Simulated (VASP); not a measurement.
CoS:

```
Co S
1.0
     3.10980    0.00000    0.00000
     0.00000    3.10980    0.00000
     0.00000    0.00000    3.10980
Co S
1 1
Direct
  0.00000 0.00000 0.00000
  0.50000 0.50000 0.50000
```

Measurements of this composition are mostly on another form, of space group No. 194.

Base run:

| Property | Result |
| --- | --- |
| Program | VASP 6.6.1 |
| Functional | LDA |
| Potentials or basis | VASP PAW LDA potentials, release 64 (Co, S) |
| Cutoff | 520 eV |
| k mesh | 6 × 6 × 6 |
| Occupations | gaussian, width 0.05 eV |
| Spin | collinear spin, ferromagnetic start |
| Starting moments | [2.0, 0.0] μB |
| Hubbard terms | Co d U = 6 eV |

Its results: pressure -6.5 GPa; site moments Co +2.65; S +0.20 μB.

Task: The run is repeated on the same cell with these changes: further incar settings from ALGO = Normal; EDIFF = 1e-06; NBANDS = 18 to ALGO = Normal; EDIFF = 1e-06; fixed moment from none to 1 μB. What comes out?

Result: Pressure -28.6 GPa; site moments Co +1.46; S -0.22 μB.

Caveats: a cell with one magnetic atom can't hold antiferromagnetic order, which such compounds often take; the pressure on the cell as given is tens of GPa (some runs); the total moment is fixed, so each spin has its own Fermi level (some runs).

Timing: of two timed runs behind this (LDA+U single point; inputs of 2 atoms), the shorter took 9.9 s of wall time and the longer 11 s, on one MPI rank of Intel Xeon 6975P-C (Granite Rapids). Launch command: `mpirun -np 1 vasp_std > vasp.out`. The hosts were shared, so the times are rough.
